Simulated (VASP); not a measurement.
VASP runs on Ca (fcc) share one base input (PBE GGA, plane waves, VASP's PBE PAW potentials (set 64)) and change the settings named in each case.

**INCAR**
```
! general
SYSTEM = Ca
PREC   = Accurate
ENCUT  = 400
LREAL  = .FALSE.
LASPH  = .TRUE.

! electronic loop
EDIFF  = 1E-6
NELM   = 100
ALGO   = Normal

! smearing
ISMEAR = 1
SIGMA  = 0.1

! functional
GGA    = PE

! ions
ISIF   = 2

! output
LWAVE  = .FALSE.
LCHARG = .FALSE.
```

**POSCAR**
```
Ca
1
    0.0000000000     2.8517310000     2.7956580000
    2.8017530000     0.0000000000     2.7956580000
    2.8017530000     2.8517310000     0.0000000000
Ca
1
Direct
  0.0000000000   0.0000000000   0.0000000000
```

### KPOINTS
```
K-points
0
G
  10 10 10
```

POTCAR, in this order: Ca_sv (PBE.64 set). Program: vasp_std.

```json
[
 {"change": "base run", "pressure (GPa)": "-0.93", "electronic steps": "10"},
 {"change": "EDIFF = 1E-2", "pressure (GPa)": "4.66", "electronic steps": "6"},
 {"change": "EDIFF = 1E-3", "pressure (GPa)": "-0.84", "electronic steps": "8"},
 {"change": "EDIFF = 1E-4", "pressure (GPa)": "-0.85", "electronic steps": "9"},
 {"change": "EDIFF = 1E-5", "pressure (GPa)": "-0.93", "electronic steps": "10"},
 {"change": "EDIFF = 1E-8", "pressure (GPa)": "-0.92", "electronic steps": "13"}
]
```

Left out are runs that ran out of time, are held back, or changed the cell or the kind of run, fixed moments of cells without a moment, rows past the twelfth, gaps on odd meshes, pressures of charged cells and columns that move by less than the noise.

The compound is Ca in the fcc structure. The cell was not relaxed at this level, it is distorted from the ideal structure.
